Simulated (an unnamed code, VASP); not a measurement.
# NiTe2 in two plane-wave programs, part 2 of 2

Aim: how closely do two programs agree when they are given the same cell, functional and k mesh? The cell is taken from a series of runs on this material, whose earlier steps may have relaxed, scaled, displaced or heated it; both programs get it as it stands.

VASP 6.6.1 and the unnamed code.

So far: Set-up; VASP: zone-centre phonons, PBEsol.

### 3. The unnamed code: zone-centre phonons, PBEsol

Level of this step: the unnamed code beside VASP: Kohn-Sham DFT, plane waves, PBEsol (unnamed code).

The unnamed code runs on its PAW soft_1 files.

The same cell, functional, mesh and smearing now go to the unnamed code, which takes its cutoff from its data sets.

input.yaml reads:

```yaml
crystal:
  lattice:
    - [3.6267377545, 0.0, 0.0]
    - [-1.8133688772, 3.1408470283, 0.0]
    - [0.0, 0.0, 31.0]
  atoms:
    - { symbol: Ni, position: [0.3333333333, 0.6666666667, 0.3225806452] }
    - { symbol: Te, position: [0.6666666667, 0.3333333333, 0.3698891835] }
    - { symbol: Te, position: [0.6666666667, 0.3333333333, 0.2752721069] }
  periodic: [true, true, false]
kpoints:
  mp_grid: { grid: [18, 18, 1] }
hamiltonian:
  xc: pbesol
  pseudopotentials: { kind: paw, paw: { folder: soft_1 }, xc_functional: pbe }
scf:
  occupations: { method: methfessel_paxton, width: 0.2 }
output:
  eigenvalues: true
phonons:
  method: dfpt
```

Run with:

```
$ dft run input.yaml --threads 4 --pin off --max-ram 16384MiB --backend cpu --events-out ev --progress --plain --runs-dir out
```

Numbers of over 12 decimals in the logs are rounded to 6 here.

Output:

```text
Warning: crystal.symmetry: narrowed to the stabiliser of the run's FFT grids — unitary ops 12 → 6. A phonons.method: dfpt run fills in the rows of the dynamical matrix that it does not solve by its symmetry operations, which is exact only for operations that map its FFT grids onto themselves: filled in by any other, the frequencies could depend on the order in which like atoms are typed, or, by more than the grids' own error, on where the crystal sits among the grids' points. Excluded: 6 operations. The run can therefore solve more perturbations, solve them on more k-points, or both, and cost more. [rest of the remark cut]
Engine: dft, aarch64-unknown-linux-gnu
Pseudopotentials: kind: paw
Pseudopotential: Ni, paw, valence charge 18, recommended cutoff 420 eV (normal), soft_1/Ni.paw
Pseudopotential: Te, paw, valence charge 16, recommended cutoff 420 eV (normal), soft_1/Te.paw
Functional definition: PBEsol
  exchange = pbesol_x
  correlation = pbesol_c
Crystal: 3 atoms, lattice volume = 353.122 Å³
Basis set: ecut = 420 eV, 6775 PW (Γ), exchange–correlation on 50×50×432 points (8 copies of the dense FFT grid, shifted against one another)
Bands: 30, of which v1, the nominal top of the filled ones, is band 25 counted from 1 (24 counted from 0)
Symmetry: 12 space group operations
k-points: 91 of 324 (irreducible under 2 space group operations, time reversal used)
Non-local potential: Ni, projectors of the file, l = 0: 3, l = 1: 2, l = 2: 3, l = 3: 1
Non-local potential: Te, projectors of the file, l = 0: 2, l = 1: 2, l = 2: 2, l = 3: 1
PAW form: soft (Blöchl's): semilocal exchange-correlation on the pseudo side does not see the compensation charge
PAW frozen core: Ni, regenerated for the run's functional, and the local potential with it (the file was generated under x = pbe(κ = 0.804, μ = 0.219515), c = pbe(β = 0.066725))
PAW frozen core: Te, regenerated for the run's functional, and the local potential with it (the file was generated under x = pbe(κ = 0.804, μ = 0.219515), c = pbe(β = 0.066725))
PAW one-centre angular grid: Ni, 590 points (default); XC on 64 Gauss nodes
PAW one-centre angular grid: Te, 590 points (default); XC on 64 Gauss nodes
Initial density: superposition of atomic densities (neutral atoms: chi_scale 0, normalization atom)
Initial wavefunctions: pseudopotential atomic-orbital guess
Functional: x = pbesol(κ = 0.804, μ = 0.123457), c = pbesol(β = 0.046)
SCF iter   1: F=—  HF=-19610.765769 eV  |F-HF|=—  |Δ(HF+E_count)|=         —  Δρ=6.40e-2  dr2=1.80e1  ethr=3.10e-3  ⟨swp⟩=16.3  Hψ=20102  notcnv=0
preconditioner: auto → LDOS  [metal: Δε(μ)=0.126 eV  Ē_g=8.890 eV  σ=0.200 eV  W_gap=0.50  n_scr=18 (ndim 8)  ℏωp=9.3 eV  f_vac=0.768  D(μ)=1.37/eV (n_scr^D=8)  β→1.0]
SCF iter   2: F=—  HF=-19613.458276 eV  |F-HF|=—  |Δ(HF+E_count)|=    2.69e0  S|Δr|=    0.00e0  Δρ=1.63e-1  dr2=7.31e1  ethr=3.10e-3  ⟨swp⟩=5.5  Hψ=8660  notcnv=0  defer=24  recentre
SCF iter   3: F=—  HF=-19609.136870 eV  |F-HF|=—  |Δ(HF+E_count)|=    4.32e0  S|Δr|=    0.00e0  Δρ=4.52e-2  dr2=7.35e0  ethr=3.10e-3  ⟨swp⟩=5.2  Hψ=8344  notcnv=0
SCF iter   4: F=—  HF=-19608.316043 eV  |F-HF|=—  |Δ(HF+E_count)|=   8.21e-1  S|Δr|=    0.00e0  Δρ=2.32e-3  dr2=3.81e-2  ethr=3.10e-3  ⟨swp⟩=3.5  Hψ=5629  notcnv=0  defer=20
SCF iter   5: F=—  HF=-19608.321923 eV  |F-HF|=—  |Δ(HF+E_count)|=   5.88e-3  S|Δr|=    0.00e0  Δρ=4.07e-3  dr2=7.82e-2  ethr=7.63e-5  ⟨swp⟩=3.1  Hψ=5782  notcnv=0  defer=10
SCF iter   6: F=—  HF=-19608.316255 eV  |F-HF|=—  |Δ(HF+E_count)|=   5.67e-3  S|Δr|=    0.00e0  Δρ=7.92e-4  dr2=4.67e-3  ethr=7.63e-5  ⟨swp⟩=2.7  Hψ=3959  notcnv=0  defer=10
SCF iter   7: F=—  HF=-19608.316300 eV  |F-HF|=—  |Δ(HF+E_count)|=   4.46e-5  S|Δr|=    0.00e0  Δρ=2.40e-4  dr2=1.87e-4  ethr=9.34e-6  ⟨swp⟩=3.0  Hψ=4703  notcnv=0  defer=10
SCF iter   8: F=—  HF=-19608.316278 eV  |F-HF|=—  |Δ(HF+E_count)|=   2.19e-5  S|Δr|=    0.00e0  Δρ=1.35e-4  dr2=9.26e-5  ethr=3.73e-7  ⟨swp⟩=3.2  Hψ=5365  notcnv=0  defer=10
SCF iter   9: F=—  HF=-19608.316275 eV  |F-HF|=—  |Δ(HF+E_count)|=   2.90e-6  S|Δr|=    0.00e0  Δρ=1.13e-4  dr2=5.68e-5  ethr=1.85e-7  ⟨swp⟩=1.4  Hψ=2971  notcnv=0  defer=10
SCF iter  10: F=—  HF=-19608.316266 eV  |F-HF|=—  |Δ(HF+E_count)|=   8.96e-6  S|Δr|=    0.00e0  Δρ=6.78e-5  dr2=1.91e-5  ethr=1.14e-7  ⟨swp⟩=1.6  Hψ=3035  notcnv=0  defer=10
SCF iter  11: F=—  HF=-19608.316275 eV  |F-HF|=—  |Δ(HF+E_count)|=   9.53e-6  S|Δr|=    0.00e0  Δρ=8.09e-6  dr2=2.50e-7  ethr=3.82e-8  ⟨swp⟩=2.1  Hψ=3487  notcnv=0  defer=10
SCF iter  12: F=—  HF=-19608.316319 eV  |F-HF|=—  |Δ(HF+E_count)|=   4.31e-5  S|Δr|=    0.00e0  Δρ=1.14e-6  dr2=5.22e-9  ethr=4.99e-10  ⟨swp⟩=3.2  Hψ=4950  notcnv=0  defer=11
SCF iter  13: F=—  HF=-19608.316319 eV  |F-HF|=—  |Δ(HF+E_count)|=   1.84e-8  S|Δr|=    0.00e0  Δρ=6.27e-7  dr2=1.51e-9  ethr=1.04e-11  ⟨swp⟩=3.7  Hψ=5975  notcnv=0  defer=11
SCF iter  14: F=—  HF=-19608.316319 eV  |F-HF|=—  |Δ(HF+E_count)|=   1.20e-9  S|Δr|=    0.00e0  Δρ=1.57e-7  dr2=1.59e-10  ethr=3.02e-12  ⟨swp⟩=4.0  Hψ=6158  notcnv=0  defer=11
SCF iter  15: F=-19608.316319 eV  HF=-19608.316319 eV  |F-HF|=1.64e-10  |Δ(HF+E_count)|=  5.35e-10  S|Δr|=    0.00e0  Δρ=4.36e-8  dr2=7.58e-12  ethr=1.00e-12  ⟨swp⟩=16.7  Hψ=24783  notcnv=0
SCF 1 converged in 15 iterations: F = -19608.316319 eV  dr2 = 7.58e-12
  greatest PAW one-centre occupation: 1.001 electrons in one spin orbital (limit 2), on the Ni atom at site 0 (counted from 0), in its partial waves of l = 1
DFPT response loops at Γ: preconditioner auto → none (partly filled bands, converged f_vac=0.772); β = 0.50; Broyden in place of MSR1
SCF converged after 15 iterations
Stability not checked: this state was not tested for a lower state beside it, because cold or Methfessel-Paxton smearing, or corrected tetrahedra, fill the levels in a way that the test cannot read (fill_not_monotonic; see scf.lower_state_search)
Free energy (F): -19608.316319 eV
Harris-Foulkes:  -19608.316319 eV  (|F-HF|=1.64e-10)
Internal energy: -19608.310238 eV  (E = F + TS)
E sigma→0 (E₀):  -19608.314798 eV
Entropy (-TS):   -0.006080 eV (-2.027 meV/atom)
Fermi energy:    -4.048567 eV
Step filling:    the computed levels leave a gap of 0.0300 eV = 0.2 smearing widths at the electron count; against every level under it full and every level over it empty, smearing changes F+E_penalty+E_count by -3.253 meV and its σ→0 estimate by -1.733 meV
--- Per-component energies (eV) ---
  E_band       = -1641.250653
  E_kinetic    = 688.569562
  E_local      = -131634.803636  (includes V_loc(G=0)·N_el)
  E_nonlocal   = 21.744520
  E_hartree    = 65512.646750
  E_xc         = -355.860642
  E_vxc        = -349.979415  (∫ρ·V_xc dr)
  E_paw        = -10810.744652  (= ΣΔE_a)
  E_vpaw       = -1392.076311  (= ΣTr[D̂ρ^β])
  E_aug_tail   = 0.001101  (compensation charges beyond the density's cutoff)
  E_ewald      = 56969.189846
  E_core_change = 0.946912  (= ΣΔE_core)
  E_smearing   = -0.006080  (= −TS)
  E_closure    = 0.000000  (closes the sum)
  Σ components = -19608.316319   (vs F -19608.316319, Δ=0.00e0)
--- Band table (eV; the first three rows and the last of 91) ---
  k-point 0: bands = [... 21 lower, -5.9865, -5.3271, -2.8983, -2.8983, -2.2736, -2.2736, -0.6704 (-0.6717°), -0.2435, ... 1 higher]
  k-point 1: bands = [... 21 lower, -5.9962, -5.2738, -3.1960, -3.0031, -2.5321, -2.2979, -0.6133 (-0.6147°), -0.1928, ... 1 higher]
  k-point 2: bands = [... 21 lower, -6.0279, -5.1405, -3.8208, -3.2802, -3.1355, -2.3641, -0.4731 (-0.4745°), -0.0493, ... 1 higher]
  k-point 90: bands = [... 21 lower, -6.2946, -6.1800, -5.9126, -5.2022, -4.2238, -2.7259, -0.5931, 1.0329, ... 1 higher]
  ° read free of the cell's end (the report's vacuum.weakly_bound_levels)
--- Phonons (Γ-DFPT): 6 representative perturbations + reference, on 91 of 324 k-points (Σ response iterations 33) ---
  ASR residual: 9.084e-5 → 0.000e0 eV/Å²; symmetrization residual: 3.226e-5 eV/Å²
  The last average, over the group as it would stand without the narrowing to the FFT grids, took up to 6.390e-6 eV/Å² of the zone centre's force constants
  ASR residual per site (eV/Å²): 9.08e-5 2.24e-5 1.07e-5
  Γ frequencies (cm⁻¹): 0.00 0.00 0.00 92.79 92.79 145.35 186.19 202.36 202.36
  non-analytic LO–TO correction: not included (Born effective charges unavailable; polar crystals: no LO–TO splitting at Γ)
```

The job ended after 4.7 min (4 threads of Arm Neoverse V1, shared host; peak memory 3 GiB).

### 4. Differences

Known differences besides the potentials themselves: the unnamed code cuts the interaction across the vacuum, VASP repeats the sheet without a dipole correction; the data sets hold 50 valence electrons in the unnamed code (on its PAW soft_1 files) and 22 in VASP; the cutoff is 420 eV in the unnamed code and 600 eV in VASP; the unnamed code makes its cores anew for this functional, VASP keeps those of its PBE data sets. Total energies have different zeros and are not compared.

Compared:

| quantity | unnamed code | VASP | difference |
| --- | --- | --- | --- |
| optical mode 1 to 2 (cm⁻¹) | 92.8 | 92.9 | -0.13 % |
| optical mode 3 (cm⁻¹) | 145.3 | 146.4 | -0.73 % |
| optical mode 4 (cm⁻¹) | 186.2 | 187.0 | -0.45 % |
| optical mode 5 to 6 (cm⁻¹) | 202.4 | 201.9 | +0.23 % |

Modes are paired by rising frequency, not by their patterns, so a pair may set unlike modes beside each other; they are those without the splitting of longitudinal modes. Where the cell holds vacuum, a pressure given here is an average over it and none of the material.

### 5. Summary of results

| Quantity | Value |
| --- | --- |
| r.m.s. difference of the optical zone-centre modes, each program's sorted by frequency (zone-centre phonons, PBEsol) | 0.62 cm⁻¹ |
| difference in optical mode 3 (zone-centre phonons, PBEsol) | -0.7 % |

**Reading.** The r.m.s. difference of the optical zone-centre modes, each program's sorted by frequency is 0.62 cm⁻¹ (zone-centre phonons, PBEsol). The data sets hold unlike numbers of valence electrons (50 in the unnamed code and 22 in VASP), so part of the differences may come from the potentials. Among the rows given in per cent, the largest difference of the zone-centre phonons, PBEsol pair is in optical mode 3, -0.7 %. How closely two codes agree says nothing of how well the functional describes the real material.

[Lines on the potential files, build, host, timing and source positions are cut from VASP's logs without a mark.]

[Logs are printed without paths, hosts, clocks, repeated set-up lines and the standing remarks that a program may print on its own settings, such as how far it seeks lower states.]

[Hosts, paths, dates, database ids (printed as entryN), source tags and the programs' standing remarks are cut or masked in the printed files.]

[VASP runs that did not converge can be left out without a line of their own.]
